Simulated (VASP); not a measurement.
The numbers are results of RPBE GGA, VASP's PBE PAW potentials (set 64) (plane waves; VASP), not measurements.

A VASP calculation is set up with these files.

POSCAR:
```
Mg2Si
4.5363690
  0.0000000000   0.7071068284   0.7071068284
  0.7071068284   0.0000000000   0.7071068284
  0.7071068284   0.7071068284   0.0000000000
Mg Si
2 1
Cartesian
  0.3535534142   0.3535534142   0.3535534142
  1.0606602426   1.0606602426   1.0606602426
  0.0000000000   0.0000000000   0.0000000000
```

### INCAR
```
LREAL = .FALSE.
GGA = RP   # RPBE
PREC = Accurate
EDIFF = 1E-7   # SCF stop (eV)
LCHARG = .FALSE.
SIGMA = 0.05   # width (eV)
SYSTEM = Mg2Si
ALGO = Normal
LWAVE = .FALSE.
ISMEAR = 0   # Gaussian
ICHARG = 11   # fixed density
NELM = 100
LASPH = .TRUE.
LORBIT = 11   # lm-projected
ENCUT = 520
```

KPOINTS:
```
k-points along high-symmetry lines
15
Line-mode
Reciprocal
  0.000000   0.000000   0.000000 ! GAMMA
  0.500000   0.000000   0.500000 ! X

  0.500000   0.000000   0.500000 ! X
  0.625000   0.250000   0.625000 ! U

  0.375000   0.375000   0.750000 ! K
  0.000000   0.000000   0.000000 ! GAMMA

  0.000000   0.000000   0.000000 ! GAMMA
  0.500000   0.500000   0.500000 ! L

  0.500000   0.500000   0.500000 ! L
  0.500000   0.250000   0.750000 ! W

  0.500000   0.250000   0.750000 ! W
  0.500000   0.000000   0.500000 ! X
```

POTCAR, in this order: Mg Si (PBE.64 set). Program: vasp_std. Read from the step before: CHGCAR.

The run wrote:

### OSZICAR
```
       N       E                     dE             d eps       ncg     rms          rms(c)
DAV:   1     0.605537257255E+01    0.60554E+01   -0.27355E+03  1440   0.714E+02
DAV:   2    -0.678963855929E+01   -0.12845E+02   -0.12425E+02  2024   0.615E+01
DAV:   3    -0.715937606590E+01   -0.36974E+00   -0.33033E+00  1848   0.102E+01
DAV:   4    -0.716182935833E+01   -0.24533E-02   -0.24533E-02  2304   0.882E-01
DAV:   5    -0.716183625192E+01   -0.68936E-05   -0.68938E-05  1968   0.355E-02
DAV:   6    -0.716183630862E+01   -0.56707E-07   -0.56783E-07  2320   0.259E-03
   1 F= -.71618363E+01 E0= -.71618354E+01  d E =-.182829E-05
```

OUTCAR:
```
 val. band max:        3.4935561989   @ k =   0.0000   0.0000   0.0000

 cond. band min:       3.7693386810   @ k =   0.5000   0.0000   0.5000



 k-point     1 :       0.0000    0.0000    0.0000
  band No.  band energies     occupation
      1      -5.4630      2.00000
      2       3.4936      1.99995
      3       3.4936      1.99995
      4       3.4936      1.99995
      5       5.2961      0.00000
      6       6.0475      0.00000
      7       6.0475      0.00000
      8       6.0475      0.00000

 k-point     2 :       0.0357    0.0000    0.0357
  band No.  band energies     occupation
      1      -5.4481      2.00000
      2       3.3720      2.00000
      3       3.4420      2.00000
      4       3.4420      2.00000
      5       5.4257      0.00000
      6       5.9968      0.00000
      7       6.1200      0.00000
      8       6.1200      0.00000

 k-point     3 :       0.0714    0.0000    0.0714
  band No.  band energies     occupation
      1      -5.4034      2.00000
      2       3.0792      2.00000
      3       3.3037      2.00000
      4       3.3037      2.00000
      5       5.7351      0.00000
      6       5.8574      0.00000
      7       6.3208      0.00000
      8       6.3208      0.00000

 k-point     4 :       0.1071    0.0000    0.1071
  band No.  band energies     occupation
      1      -5.3294      2.00000
      2       2.7119      2.00000
      3       3.1122      2.00000
      4       3.1122      2.00000
      5       5.6574      0.00000
      6       6.0888      0.00000
      7       6.6152      0.00000
      8       6.6152      0.00000

 k-point     5 :       0.1429    0.0000    0.1429
  band No.  band energies     occupation
      1      -5.2270      2.00000
      2       2.3177      2.00000
      3       2.8972      2.00000
      4       2.8972      2.00000
      5       5.4253      0.00000
      6       6.2971      0.00000
      7       6.9712      0.00000
      8       6.9712      0.00000
...
```

The density is held fixed in this step, so its total energy and stress have no physical meaning.

The compound is Mg2Si in the antifluorite structure. It was relaxed first.
